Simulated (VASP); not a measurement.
Calculation: HSE06 screened hybrid, VASP's PBE PAW potentials (set 64) (plane waves; VASP). For the first row: Numerical set-up: 520 eV cut-off, 6×6×6 Γ-centred mesh, Gaussian smearing of 0.050 eV, potentials Hg Se.

```
system              energy (eV/atom)
------------------  ----------------
HgSe (zinc blende)           -2.6494
Hg atom                      -0.0518
Se atom                      -2.0594
```

Atoms are spin-polarised in a large box without symmetry, with the spin fixed by Hund's rule, and may not be in the lowest state of each functional; no zero-point energy is added.  Spin-orbit coupling is left out, which shifts such energies by up to tenths of an eV for the heavy elements here.

### Question
What is the cohesive energy per atom of HgSe?

### Answer
The references average (1×(-0.0518) + 1×(-2.0594))/2 = -1.0556 eV, so the cohesive energy is -1.0556 − (-2.6494) = 1.594 eV/atom.

The cell's shape comes from a PBE relaxation.
